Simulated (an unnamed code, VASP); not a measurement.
# Cross-check of CdInPSe between VASP and the unnamed code, part 2 of 2

Wanted: the spread between two codes on one cell, functional and k mesh. The cell is generated by rule, not measured, and may not be a known phase. The cell is taken from a series of runs on this material, whose earlier steps may have relaxed, scaled, displaced or heated it; both programs get it as it stands.

VASP 6.6.1 and the unnamed code.

So far: The starting structure; the unnamed code: relaxation of cell and atoms, PBEsol, pair 1.

**3. VASP: relaxation of cell and atoms, PBEsol, pair 1**

Level of this step: PBEsol; plane waves and PAW (Cd, In_d, P, Se); invented cell (VASP).

The same cell, functional, mesh and smearing now go to VASP, with its own data sets.

Lines of VASP's logs that name or quote its potential files are left out.

INCAR

```
SYSTEM = CdInPSe
PREC = Accurate
ENCUT = 500
EDIFF = 1E-07
NELM = 120
ISMEAR = 0
SIGMA = 0.01
LREAL = .FALSE.
ALGO = Normal
GGA = PS
NBANDS = 44
LORBIT = 11
LWAVE = .FALSE.
LCHARG = .FALSE.
ISIF = 3
IBRION = 2
NSW = 80
EDIFFG = -0.005
LASPH = .TRUE.
GGA_COMPAT = .FALSE.
NELMIN = 4
KPAR = 2
```

POSCAR

```
CdInPSe
1.0
    2.9727710000      2.9727710000      0.0000000000
   -3.0151200000      3.0151200000      0.0000000000
    0.0000000000      0.0000000000     11.9861710000
Cd In P Se
2 2 2 2
Direct
    0.0000000000      0.0000000000      0.4814547531
    0.5000000000      0.5000000000      0.7426847990
    0.0000000000      0.0000000000      0.0159574730
    0.5000000000      0.5000000000      0.2556283404
    0.5000000000      0.0000000000      0.1307891403
    0.0000000000      0.5000000000      0.3713819868
    0.5000000000      0.0000000000      0.6209374954
    0.0000000000      0.5000000000      0.8811659704
```

KPOINTS

```
Automatic mesh
0
Gamma
8 8 4
0 0 0
```

PAW data sets: Cd, In_d, P and Se (PBE family, release 64).

Launch:

```
> mpirun -np 2 vasp_std
```

Numbers of over 12 decimals in the logs are rounded to 6 here.

Log:

```text
[banner, memory and clock lines left out]
running    2 mpi-ranks, on    1 nodes
 distrk:  each k-point on    1 cores,    2 groups
 distr:  one band on    1 cores,    1 groups

 POSCAR found type information on POSCAR CdInP Se
 POSCAR found :  4 types and       8 ions
|                                                                             |
|               ----> ADVICE to this user running VASP <----                  |
|                                                                             |
|     You enforced a specific xc type in the INCAR file but a different       |
|     [... a line on the potential file left out ...]
|     I HOPE YOU KNOW WHAT YOU ARE DOING!                                     |
|                                                                             |

 LDA part: xc-table for (Slater+PW92), standard interpolation
 POSCAR, INCAR and KPOINTS ok, starting setup
 FFT: planning ... GRIDC
 FFT: planning ... GRID_SOFT
 FFT: planning ... GRID
 WAVECAR not read
 entering main loop
       N       E                     dE             d eps       ncg     rms          rms(c)
DAV:   1     0.661786044867E+03    0.66179E+03   -0.31280E+04  6608   0.166E+03
DAV:   2     0.531518385175E+02   -0.60863E+03   -0.59156E+03  6684   0.437E+02
DAV:   3    -0.272833750427E+02   -0.80435E+02   -0.78389E+02  7692   0.164E+02
DAV:   4    -0.319072056061E+02   -0.46238E+01   -0.45945E+01  7968   0.372E+01
DAV:   5    -0.320879300726E+02   -0.18072E+00   -0.18058E+00  9800   0.811E+00    0.115E+01
DAV:   6    -0.304092637139E+02    0.16787E+01   -0.35455E+00  8688   0.210E+01    0.784E+00
DAV:   7    -0.303370007215E+02    0.72263E-01   -0.19661E+00  9012   0.726E+00    0.340E+00
DAV:   8    -0.303186503093E+02    0.18350E-01   -0.29791E-01  8560   0.458E+00    0.101E+00
DAV:   9    -0.303171778118E+02    0.14725E-02   -0.28691E-02  7952   0.171E+00    0.396E-01
DAV:  10    -0.303173638974E+02   -0.18609E-03   -0.27569E-03  8568   0.277E-01    0.160E-01
DAV:  11    -0.303174013544E+02   -0.37457E-04   -0.10669E-03  8736   0.244E-01    0.539E-02
DAV:  12    -0.303174186447E+02   -0.17290E-04   -0.18643E-04  8404   0.110E-01    0.346E-02
DAV:  13    -0.303174267410E+02   -0.80963E-05   -0.20501E-05  8656   0.284E-02    0.154E-02
DAV:  14    -0.303174295612E+02   -0.28202E-05   -0.39415E-06  7660   0.103E-02    0.690E-03
DAV:  15    -0.303174297261E+02   -0.16488E-06   -0.15962E-06  8596   0.854E-03    0.289E-03
DAV:  16    -0.303174298480E+02   -0.12193E-06   -0.28850E-07  6028   0.354E-03    0.546E-04
DAV:  17    -0.303174298561E+02   -0.80436E-08   -0.32707E-08  4120   0.131E-03
   1 F= -.30317430E+02 E0= -.30317430E+02  d E =-.303174E+02
[...]
2 F= -.30317776E+02 E0= -.30317776E+02  d E =-.345881E-03
[...]
3 F= -.30317784E+02 E0= -.30317784E+02  d E =-.353764E-03
[...]
4 F= -.30317878E+02 E0= -.30317878E+02  d E =-.946097E-04
[...]
5 F= -.30317928E+02 E0= -.30317928E+02  d E =-.144572E-03
[...]
6 F= -.30317985E+02 E0= -.30317985E+02  d E =-.567402E-04
[...]
7 F= -.30318010E+02 E0= -.30318010E+02  d E =-.814634E-04
 curvature:  -2.24 expect dE=-0.129E-04 dE for cont linesearch -0.219E-09
 trial: gam= 0.08144 g(F)=  0.511E-05 g(S)=  0.621E-06 ort =-0.938E-07 (trialstep = 0.159E+01)
 search vector abs. value=  0.632E-05
 bond charge predicted
       N       E                     dE             d eps       ncg     rms          rms(c)
DAV:   1    -0.303180130741E+02   -0.33947E-05   -0.43915E-03  6808   0.290E-01    0.241E-02
DAV:   2    -0.303180150095E+02   -0.19354E-05   -0.84722E-05  8092   0.596E-02    0.844E-03
DAV:   3    -0.303180136985E+02    0.13110E-05   -0.48507E-06  9448   0.150E-02    0.606E-03
DAV:   4    -0.303180133239E+02    0.37463E-06   -0.84330E-07  8828   0.720E-03    0.245E-03
DAV:   5    -0.303180133678E+02   -0.43871E-07   -0.16872E-07  4360   0.335E-03
   8 F= -.30318013E+02 E0= -.30318013E+02  d E =-.371276E-05
 trial-energy change:   -0.000004  1 .order   -0.000004   -0.000009    0.000001
 step:   1.4008(harm=  1.4008)  dis= 0.00046  next Energy=   -30.318014 (dE=-0.401E-05)
 reached required accuracy - stopping structural energy minimisation
```

Hardware: 2 MPI ranks of Intel Xeon Platinum 8488C (Sapphire Rapids), shared host.

Parts of OUTCAR (step 3):

```text
ion  position               nearest neighbor table
   1  0.000  0.000  0.481-   6 2.51   6 2.51   7 2.69   7 2.69
   2  0.500  0.500  0.743-   7 2.58   7 2.58   8 2.68   8 2.68
   3  0.000  0.000  0.016-   5 2.51   5 2.51   8 2.68   8 2.68
   4  0.500  0.500  0.256-   6 2.52   6 2.52   5 2.60   5 2.60
   5  0.500  0.000  0.131-   3 2.51   3 2.51   4 2.60   4 2.60
   6  0.000  0.500  0.371-   1 2.51   1 2.51   4 2.52   4 2.52
   7  0.500  0.000  0.621-   2 2.58   2 2.58   1 2.69   1 2.69
   8  0.000  0.500  0.881-   3 2.68   3 2.68   2 2.68   2 2.68

  LATTYP: Found a simple orthorhombic cell.
 ALAT       =     4.2041330660
 B/A-ratio  =     1.0142456314
 C/A-ratio  =     2.8510446296

 Subroutine GETGRP returns: Found  4 space group operations
 (whereof  4 operations were pure point group operations)

The static configuration has the point symmetry C_2v.

 Found     75 irreducible k-points:

   k-points           NKPTS =     75   k-points in BZ     NKDIM =     75   number of bands    NBANDS=     44

   dimension x,y,z NGX =    32 NGY =   32 NGZ =   90
   dimension x,y,z NGXF=    64 NGYF=   64 NGZF=  180

   ENCUT  =  500.0 eV  36.75 Ry    6.06 a.u.   7.67  7.77 21.85*2*pi/ulx,y,z

   NELECT =      72.0000    total number of electrons

 k-points in reciprocal lattice and weights: Automatic mesh
   0.00000000  0.00000000  0.00000000       0.004
   0.12500000  0.00000000  0.00000000       0.008
   0.25000000  0.00000000  0.00000000       0.008
   0.37500000  0.00000000  0.00000000       0.008
   0.50000000  0.00000000  0.00000000       0.004
   0.00000000  0.12500000  0.00000000       0.008
   0.12500000  0.12500000  0.00000000       0.016
   0.25000000  0.12500000  0.00000000       0.016
   0.37500000  0.12500000  0.00000000       0.016
[...]
0.37500000  0.50000000  0.50000000       0.008
   0.50000000  0.50000000  0.50000000       0.004

 average (electrostatic) potential at core
       1 -37.7515       2 -38.2978       3 -98.0958       4 -97.4332       5 -85.0410
       6 -84.3788       7 -54.5433       8 -55.2128

 E-fermi :   3.1561

 k-point     1 :       0.0000    0.0000    0.0000
  band No.  band energies     occupation
    ...
     32       1.5640      2.00000
     33       1.6861      2.00000
     34       2.7322      2.00000
     35       2.7750      2.00000
     36       3.1259      1.99998
     37       3.1863      0.00002
     38       4.7309      0.00000
     39       5.0050      0.00000
     40       5.8303      0.00000
     41       5.9234      0.00000
    ...

 k-point     2 :       0.1250    0.0000    0.0000
  band No.  band energies     occupation
    ...
     32       1.5210      2.00000
     33       1.6082      2.00000
     34       1.7255      2.00000
     35       2.6013      2.00000
     36       3.1146      2.00000
     37       3.9876      0.00000
     38       4.9464      0.00000
     39       5.6250      0.00000
     40       5.7493      0.00000
     41       6.1527      0.00000
    ...

 k-point     3 :       0.2500    0.0000    0.0000
  band No.  band energies     occupation
    ...
     32       1.5092      2.00000
     33       1.6181      2.00000
     34       1.7158      2.00000
     35       2.2054      2.00000
     36       3.0747      2.00000
     37       4.4048      0.00000
     38       5.1646      0.00000
     39       5.4151      0.00000
     40       6.1247      0.00000
     41       7.0977      0.00000
    ...

  Total        0.0046211      0.0046211      0.0003005      0.0128232      0.0000000      0.0000000
  in kB        0.0343677      0.0343677      0.0022346      0.0953682      0.0000000      0.0000000
  external PRESSURE =       0.0236567 kB  Pullay stress =       0.0000000 kB

  energy-cutoff  :      500.00
  volume of cell :      215.43
      direct lattice vectors                 reciprocal lattice vectors
     2.972012017  2.972012017  0.000000000     0.168236197  0.168236197  0.000000000
    -3.017928462  3.017928462  0.000000000    -0.165676558  0.165676558  0.000000000
     0.000000000  0.000000000 12.009247943     0.000000000  0.000000000  0.083269161

 POSITION                                       TOTAL-FORCE (eV/Angst)
 -----------------------------------------------------------------------------------
      0.00000      0.00000      5.77550         0.000000      0.000000     -0.001840
     -0.02296      2.99497      8.91852         0.000000      0.000000      0.000914
     -3.01793      3.01793      0.19598         0.000000      0.000000     -0.000428
     -0.02296      2.99497      3.06667         0.000000      0.000000     -0.000275
      1.48601      1.48601      1.57173         0.000000      0.000000      0.000676
     -1.50896      1.50896      4.45484        -0.000000     -0.000000      0.000172
      1.48601      1.48601      7.45959         0.000000     -0.000000     -0.000268
     -1.50896      1.50896     10.58953         0.000000      0.000000      0.001048
 -----------------------------------------------------------------------------------
    total drift:                               -0.000000      0.000000     -0.000923

  FREE ENERGIE OF THE ION-ELECTRON SYSTEM (eV)
  ---------------------------------------------------
  free  energy   TOTEN  =       -30.3180133678 eV

  energy  without entropy=      -30.3180133630  energy(sigma->0) =      -30.31801337

 reached required accuracy - stopping structural energy minimisation

 total charge
# of ion       s       p       d       tot
------------------------------------------
    1        0.480   0.350   9.525  10.355
    2        0.456   0.317   9.548  10.321
    3        0.839   0.691   9.901  11.431
    4        0.834   0.741   9.897  11.472
    5        1.036   1.458   0.000   2.494
    6        1.027   1.468   0.000   2.494
    7        1.448   2.373   0.023   3.844
    8        1.454   2.364   0.021   3.839
--------------------------------------------------
tot          7.574   9.761  38.916  56.251

[... 3 further parts left out ...]
```

CONTCAR:

```
CdInPSe
   1.00000000000000
     2.9720120171220490    2.9720120171220490    0.0000000000000000
    -3.0179284616767439    3.0179284616767439    0.0000000000000000
     0.0000000000000000    0.0000000000000000   12.0092479429926247
  Cd              In              P               Se
     2     2     2     2
Direct
     0.0000000000000000    0.0000000000000000    0.4809210143584330
     0.5000000000000000    0.5000000000000000    0.7426377899430398
     0.0000000000000000    1.0000000000000000    0.0163190970629454
     0.5000000000000000    0.5000000000000000    0.2553590484822100
     0.5000000000000000    0.0000000000000000    0.1308768337520851
     0.0000000000000000    0.5000000000000000    0.3709504221054494
     0.5000000000000000    0.0000000000000000    0.6211540657927049
     0.0000000000000000    0.5000000000000000    0.8817816869031432
```

**4. Comparison**

Known differences besides the potentials themselves: the data sets hold 108 valence electrons in the unnamed code (on its default PAW (the set named soft_2) files) and 72 in VASP; the cutoff is 420 eV in the unnamed code and 500 eV in VASP; the unnamed code makes its cores anew for this functional, VASP keeps those of its PBE data sets; the unnamed code adds a Pulay correction to the stress that steers its cell, VASP none. Total energies have different zeros and are not compared.

Both answers:

```tsv
quantity	unnamed code	VASP	difference
volume (Å³)	214.74	215.43	-0.32 %
edge a after relaxation, in the typed setting (Å)	4.200	4.203	-0.07 %
edge b after relaxation, in the typed setting (Å)	4.263	4.268	-0.11 %
edge c after relaxation, in the typed setting (Å)	11.992	12.009	-0.14 %
```

**5. VASP: relaxation of cell and atoms, PBEsol, pair 2**

The relaxed volume is the usual yardstick between codes: in a stiff, nearly cubic crystal its relative difference is about their pressure difference at one cell divided by the bulk modulus.

INCAR is that of step 3.

POSCAR

```
CdInPSe
1.0
    2.9699860000      2.9699860000      0.0000000000
   -3.0146860000      3.0146860000      0.0000000000
    0.0000000000      0.0000000000     11.9919360000
Cd In P Se
2 2 2 2
Direct
    0.0000000000      0.0000000000      0.4811800196
    0.5000000000      0.5000000000      0.7424078981
    0.0000000000      0.0000000000      0.0159274532
    0.5000000000      0.5000000000      0.2555642392
    0.5000000000      0.0000000000      0.1308510152
    0.0000000000      0.5000000000      0.3715345045
    0.5000000000      0.0000000000      0.6212309672
    0.0000000000      0.5000000000      0.8813039029
```

KPOINTS is that of step 3.

Launch:

```
> mpirun -np 2 vasp_std
```

Log:

```text
[banner, memory and clock lines left out]
running    2 mpi-ranks, on    1 nodes
[...]
[... a notice as in an earlier step ...]

 LDA part: xc-table for (Slater+PW92), standard interpolation
 POSCAR, INCAR and KPOINTS ok, starting setup
[...]
entering main loop
       N       E                     dE             d eps       ncg     rms          rms(c)
DAV:   1     0.658352360572E+03    0.65835E+03   -0.31320E+04  6600   0.166E+03
DAV:   2     0.521419326265E+02   -0.60621E+03   -0.58897E+03  6696   0.435E+02
DAV:   3    -0.273827995366E+02   -0.79525E+02   -0.77244E+02  7668   0.163E+02
DAV:   4    -0.319079378193E+02   -0.45251E+01   -0.44969E+01  8004   0.369E+01
[...]
DAV:  15    -0.303173523877E+02   -0.86122E-07   -0.15603E-06  8548   0.859E-03    0.276E-03
DAV:  16    -0.303173525143E+02   -0.12658E-06   -0.27269E-07  5956   0.340E-03    0.459E-04
DAV:  17    -0.303173525211E+02   -0.68849E-08   -0.28344E-08  4140   0.130E-03
   1 F= -.30317353E+02 E0= -.30317353E+02  d E =-.303174E+02
[... from here on, the cycles between the ionic steps are left out ...]
   2 F= -.30317772E+02 E0= -.30317772E+02  d E =-.419932E-03
   3 F= -.30317819E+02 E0= -.30317819E+02  d E =-.466216E-03
   4 F= -.30317873E+02 E0= -.30317873E+02  d E =-.543683E-04
   5 F= -.30317945E+02 E0= -.30317945E+02  d E =-.126652E-03
   6 F= -.30317983E+02 E0= -.30317983E+02  d E =-.376256E-04
   7 F= -.30317987E+02 E0= -.30317987E+02  d E =-.413167E-04
   8 F= -.30317995E+02 E0= -.30317995E+02  d E =-.818157E-05
 trial-energy change:   -0.000008  1 .order   -0.000008   -0.000015   -0.000001
 step:   1.3359(harm=  1.3359)  dis= 0.00075  next Energy=   -30.317995 (dE=-0.835E-05)
 reached required accuracy - stopping structural energy minimisation
```

Hardware: 2 MPI ranks of Intel Xeon Platinum 8488C (Sapphire Rapids), shared host.

From OUTCAR (step 5):

```text
  Total       -0.0010286     -0.0010286      0.0037189     -0.0025711      0.0000000      0.0000000
  in kB       -0.0076497     -0.0076497      0.0276570     -0.0191206      0.0000000      0.0000000
  external PRESSURE =       0.0041192 kB  Pullay stress =       0.0000000 kB

 POSITION                                       TOTAL-FORCE (eV/Angst)
 -----------------------------------------------------------------------------------
      0.00000      0.00000      5.77507         0.000000      0.000000     -0.002462
     -0.02236      2.99520      8.91763         0.000000      0.000000      0.001117
      0.00000      0.00000      0.19641         0.000000      0.000000     -0.002107
     -0.02236      2.99520      3.06640        -0.000000     -0.000000      0.001369
     -1.53113      4.50397      1.57143         0.000000      0.000000      0.000485
     -1.50878      1.50878      4.45408         0.000000      0.000000     -0.000623
     -1.53113      4.50397      7.45826         0.000000      0.000000      0.001086
     -1.50878      1.50878     10.58812         0.000000      0.000000      0.001135
 -----------------------------------------------------------------------------------
    total drift:                                0.000000     -0.000000     -0.000481

  FREE ENERGIE OF THE ION-ELECTRON SYSTEM (eV)
  ---------------------------------------------------
  free  energy   TOTEN  =       -30.3179948875 eV

  energy  without entropy=      -30.3179948804  energy(sigma->0) =      -30.31799488

[... 2 parts as in an earlier step ...]

[... 2 further parts left out ...]
[key lines of the parts left out:]
E-fermi :   3.1564
```

**6. The unnamed code: relaxation of cell and atoms, PBEsol, pair 2**

The same cell, functional, mesh and smearing now go to the unnamed code, which takes its cutoff from its data sets.

The cell is taken from a series of runs on this material, whose earlier steps may have relaxed, scaled, displaced or heated it; both programs get it as it stands.

input.yaml

```yaml
crystal:
  lattice:
    - [2.9699859746, 2.9699859746, 0.0]
    - [-3.0146858556, 3.0146858556, 0.0]
    - [0.0, 0.0, 11.9919364]
  atoms:
    - { symbol: Cd, position: [0.0, 0.0, 0.4811800141] }
    - { symbol: Cd, position: [0.5, 0.5, 0.7424079082] }
    - { symbol: In, position: [0.0, 0.0, 0.0159274815] }
    - { symbol: In, position: [0.5, 0.5, 0.255564246] }
    - { symbol: P, position: [0.5, 0.0, 0.1308510316] }
    - { symbol: P, position: [0.0, 0.5, 0.3715345264] }
    - { symbol: Se, position: [0.5, 0.0, 0.6212309512] }
    - { symbol: Se, position: [0.0, 0.5, 0.8813038412] }
kpoints:
  mp_grid: { grid: [8, 8, 4] }
hamiltonian:
  xc: pbesol
scf:
  occupations: { method: gaussian, width: 0.01 }
output:
  forces: true
  stress: true
  eigenvalues: true
relax:
  adjacent_minimum: "off"
  f_tol: 0.001
  max_steps: 60
  cell: { stress_tol: 0.01 }
```

Launch:

```
> dft run input.yaml --threads 4 --pin off --max-ram 14336MiB --backend cpu --events-out ev --progress --plain --runs-dir out
```

Log:

```text
[...]
Crystal: 8 atoms, lattice volume = 214.741 Å³
Basis set: ecut = 420 eV, 4185 PW (Γ), exchange–correlation on 60×60×162 points (8 copies of the dense FFT grid, shifted against one another)
Bands: 65, of which v1, the nominal top of the filled ones, is band 54 counted from 1 (53 counted from 0)
Symmetry: 4 space group operations
[...]
k-points: 75 of 256 (time reversal used)
[...]
- [2.970156, 2.970156, 0]
    - [-3.014740, 3.014740, 0]
    - [0, 0, 11.992495]
  atoms:
    - { symbol: Cd, position: [0, 0, 0.481191] }
    - { symbol: Cd, position: [0.5, 0.500000, 0.742414] }
    - { symbol: In, position: [0, 0, 0.015951] }
    - { symbol: In, position: [0.5, 0.500000, 0.255549] }
    - { symbol: P, position: [0.5, 0, 0.130860] }
    - { symbol: P, position: [0, 0.5, 0.371511] }
    - { symbol: Se, position: [0.5, 0, 0.621246] }
    - { symbol: Se, position: [0, 0.5, 0.881277] }
[key lines of the parts left out:]
SCF converged after 6 iterations
Free energy (F): -39750.203595 eV
Fermi energy:    7.455342 eV
P = ⅓ Tr σ = 0.0001 GPa (0.001 kbar)
```

The job ended after 1.9 min (4 threads of Arm Neoverse V1, shared host; peak memory 1 GiB).

**7. Comparison**

What differs besides the data sets and the points named for the pairs above, as far as they apply: the data sets hold 108 valence electrons in the unnamed code (on its default PAW (the set named soft_2) files) and 72 in VASP. Total energies have different zeros and are not compared.

Compared:

```tsv
quantity	unnamed code	VASP	difference
volume (Å³)	214.77	215.44	-0.31 %
edge a after relaxation, in the typed setting (Å)	4.200	4.204	-0.09 %
edge b after relaxation, in the typed setting (Å)	4.263	4.268	-0.09 %
edge c after relaxation, in the typed setting (Å)	11.992	12.008	-0.13 %
```

**8. Summary of results**

```
difference in volume (relaxation of cell and atoms, PBEsol, pair 1) : -0.32 %
difference in volume (relaxation of cell and atoms, PBEsol, pair 2) : -0.31 %
```

In words: The difference in volume is -0.32 % (relaxation of cell and atoms, PBEsol, pair 1), within the 1.2 % picked in this series as the mark of a large difference, as far as the stopping tolerances let one tell. The data sets hold unlike numbers of valence electrons (108 in the unnamed code and 72 in VASP), so part of the differences may come from the potentials. How closely two codes agree says nothing of how well the functional describes the real material.

[Lines on the potential files, build, host, timing and source positions are cut from VASP's logs without a mark.]

[Logs are printed without paths, hosts, clocks, repeated set-up lines and the standing remarks that a program may print on its own settings, such as how far it seeks lower states.]

[Hosts, paths, dates, database ids (printed as entryN), source tags and the programs' standing remarks are cut or masked in the printed files.]

[VASP runs that did not converge can be left out without a line of their own.]
